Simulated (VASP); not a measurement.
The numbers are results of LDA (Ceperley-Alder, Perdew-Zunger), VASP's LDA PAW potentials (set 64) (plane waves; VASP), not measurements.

The input files of a VASP run:

INCAR:
```
ALGO  =  Normal
EDIFF  =  1E-6
EDIFFG  =  -0.02
ENCUT  =  400
IBRION  =  2
ISIF  =  3
ISMEAR  =  0
LASPH  =  .True.
LCHARG  =  .False.
LREAL  =  .False.
LWAVE  =  .False.
NELM  =  100
NSW  =  60
PREC  =  Accurate
SIGMA  =  0.05
SYSTEM  =  K2S
```

**KPOINTS**
```
Automatic
0
gamma
 5 5 5
```

File POSCAR:
```
K2S
1
    0.0000000000     3.6022813587     3.6022813587
    3.6022813587     0.0000000000     3.6022813587
    3.6022813587     3.6022813587     0.0000000000
K S
2 1
Direct
  0.2500000000   0.2500000000   0.2500000000
  0.7500000000   0.7500000000   0.7500000000
  0.0000000000   0.0000000000   0.0000000000
```

POTCAR, in this order: K_sv S (LDA.64 set). Program: vasp_std.

Question: What does the run give for the energy per atom (σ→0)?

Answer: 
- energy per atom (σ→0) = -3.469 eV/atom

### OSZICAR
```
...
DAV:   8    -0.104187944492E+02    0.42149E-02   -0.26501E-01   352   0.251E+00    0.752E-01
DAV:   9    -0.104054727671E+02    0.13322E-01   -0.80591E-02   360   0.102E+00    0.495E-01
DAV:  10    -0.104068911907E+02   -0.14184E-02   -0.46944E-03   400   0.363E-01    0.117E-01
DAV:  11    -0.104068589064E+02    0.32284E-04   -0.67585E-04   488   0.942E-02    0.102E-01
DAV:  12    -0.104068861370E+02   -0.27231E-04   -0.90906E-05   400   0.569E-02    0.471E-02
DAV:  13    -0.104068850863E+02    0.10507E-05   -0.47098E-06   512   0.122E-02    0.197E-02
DAV:  14    -0.104068852442E+02   -0.15788E-06   -0.29688E-06   304   0.126E-02
   1 F= -.10406885E+02 E0= -.10406885E+02  d E =-.104069E+02
```

The compound is K2S in the antifluorite structure. It was relaxed first, which changed the volume by -8 %. The start is the result of an earlier pass.
